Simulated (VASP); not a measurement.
Pt2SeS: relaxation of cell and atoms with PBE

The system is Pt2SeS.

```xyz
4
Lattice="4.4159 0.0000 0.0000 -2.2080 3.8243 0.0000 0.0000 0.0000 4.6367" Properties=species:S:1:pos:R:3 pbc="T T T"
Pt    0.0000    2.5495    0.0000
Pt    2.2080    1.2748    0.0000
Se    0.0000    0.0000    0.0000
S     0.0000    0.0000    2.3184
```

The cell was built by a generator and needn't be a form met in nature.

```
Program                : VASP 6.6.1
Task                   : relaxation of cell and atoms
Functional             : PBE
Potentials or basis    : VASP PAW PBE potentials, release 64 (Pt, Se, S)
Cutoff                 : 600 eV
k mesh                 : 7 × 7 × 6
Occupations            : gaussian, width 0.05 eV
Spin                   : no spin polarisation
Further INCAR settings : ALGO = Normal; EDIFF = 1e-06; IBRION = 2; EDIFFG = -0.01; NSW = 40; ISIF = 3
```

```
Relaxed volume                         : 22.62 Å³/atom
Relaxed cell                           : a = 4.596 Å, b = 4.596 Å, c = 4.948 Å, α = 90.00°, β = 90.00°, γ = 120.00°
Space group after relaxing (to 0.05 Å) : P6/mmm (No. 191)
Energy gained by relaxing              : 133.4 meV/atom
Ionic steps                            : 11
Pressure after relaxing                : 0.0 GPa
Band gap on the k mesh                 : none (metal or under the smearing width)
```

The path:
```csv
step,energy change (eV),largest force (eV/Å),pressure (GPa),volume (Å³)
1,0.0000,0.0000,16.84,78.30
2,0.0664,0.0000,-9.21,103.99
3,-0.4971,0.0000,0.00,89.18
4,-0.4976,0.0000,0.31,88.89
5,-0.4975,0.0000,0.54,88.66
6,-0.5309,0.0000,0.30,89.83
7,-0.5324,0.0000,0.19,90.52
8,-0.5334,0.0000,0.22,90.25
9,-0.5334,0.0000,0.21,90.28
10,-0.5335,0.0000,-0.21,90.70
11,-0.5336,0.0000,0.00,90.49
```

Final structure:
```
CELL_PARAMETERS angstrom
4.59552 0.00000 0.00000
-2.29776 3.97983 0.00000
0.00000 0.00000 4.94786
ATOMIC_POSITIONS crystal
Pt 0.33333 0.66667 0.00000
Pt 0.66667 0.33333 0.00000
Se 0.00000 0.00000 0.00000
S 0.00000 0.00000 0.50000
```

Levels at points of the mesh, in eV from the Fermi level:
```
           k point  band 12  band 13  band 14  band 15  band 16  band 17  band 18  band 19  band 20
(0.00, 0.00, 0.00)    -0.95    -0.95    -0.61    -0.61    -0.58     2.84     2.84     4.47     4.47
(0.00, 0.00, 0.50)    -1.44    -1.38    -0.46    -0.03     0.02     0.02     2.47     2.47     2.99
```

Wall time 6.7 min on 1 thread of Intel(R) Xeon(R) Platinum 8488C (Sapphire Rapids), with other jobs on the host, peak memory 0.28 GiB.

Caveat: the volume moved by over 15 % at a fixed basis, so the end points are rough. The run has no spin-orbit coupling, so splittings on Pt are missing.
